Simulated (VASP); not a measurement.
```xyz
2
Lattice="1.6150 -2.7973 0.0000 1.6150 2.7973 0.0000 0.0000 0.0000 5.1500" Properties=species:S:1:pos:R:3 pbc="T T T"
Zr     1.7350     0.9824     1.2875
Zr     1.6150    -0.9324     3.8625
```

Method: PBE GGA, VASP's PBE PAW potentials (set 64) (plane waves; VASP 6.6.1). Numerical set-up: 400 eV cut-off, 10×10×6 Γ-centred mesh, first-order Methfessel-Paxton smearing of 0.10 eV, potentials Zr_sv.

Question: The ions are relaxed. Which structure does the run end with?

Answer: 
```xyz
2
Lattice="1.6150 -2.7973 0.0000 1.6150 2.7973 0.0000 0.0000 0.0000 5.1500" Properties=species:S:1:pos:R:3 pbc="T T T"
Zr     1.6757     0.9553     1.2875
Zr     1.6743    -0.9053     3.8625
```
Space group P6_3/mmc (194), at a tolerance of 0.03 Å.

Question: How much energy does the relaxation gain?

Answer: The energy (σ→0) changes by -4.9 meV/atom, in 5 ionic steps.

The compound is Zr in the hcp structure. In the starting cell atoms are displaced from their ideal sites. This run relaxes the ions in a fixed cell. Symmetry was kept, so distortions that lower it aren't found.
